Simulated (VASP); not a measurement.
VASP inputs for TlF (zincblende)

INCAR

```
NSW = 0
NELM = 120
ISMEAR = -1
LREAL = .FALSE.
LCHARG = .TRUE.
LWAVE = .FALSE.
IBRION = -1
SIGMA = 0.02
NBANDS = 17
ISIF = 2
GGA = PE
LELF = .TRUE.
EDIFF = 1E-7
LASPH = .TRUE.
ENCUT = 520
PREC = Accurate
```

KPOINTS

```
KPOINTS created by Atomic Simulation Environment
0
Gamma
8 8 8
0 0 0
```

KPOINTS_OPT

```
special points
7
Reciprocal
0.0000000000 0.0000000000 0.0000000000 1
-0.5000000000 -0.5000000000 0.0000000000 1
-0.3750000000 -0.3750000000 0.2500000000 1
-0.3750000000 0.0000000000 0.3750000000 1
0.0000000000 0.0000000000 0.5000000000 1
-0.5000000000 -0.2500000000 0.2500000000 1
0.0000000000 0.5000000000 0.5000000000 1
```

POSCAR

```
Tl F
 1.0000000000000000
     0.0000000000000000    3.0128932140972799    3.0128932140972799
     3.0128932140972799   -0.0000000000000000    3.0128932140972799
     3.0128932140972799    3.0128932140972799   -0.0000000000000000
 Tl  F
   1   1
Cartesian
 -0.0000000000000000  0.0000000000000000  0.0000000000000000
  1.5064466070486398  1.5064466070486398  1.5064466070486398
```

VASP ran with the recommended PBE PAW datasets (20 valence electrons in the cell).

Question: What does this run give?

Answer: gap between bands v and c 3.02 eV; least direct gap 3.02 eV; pressure 1.5 GPa.

Band v is the last that the valence electrons fill when counted band by band, and c is the next. Levels in eV from the top of v:

```
point    v−1      v     c   c+1
    Γ  -2.19  -2.19  7.66  7.66
    X  -2.66   0.00  3.02  6.78
    K  -2.56  -0.07  3.74  5.13
    L  -2.37  -0.90  3.27  7.48
    W  -2.72   0.00  4.11  5.04
```

Timing: the PBE single point behind this (2 atoms in its input) took 30 s (wall time) on one MPI rank of Intel Xeon Platinum 8488C. Launch command: `mpirun -np 1 vasp_std`. The host was shared, so the time is rough.
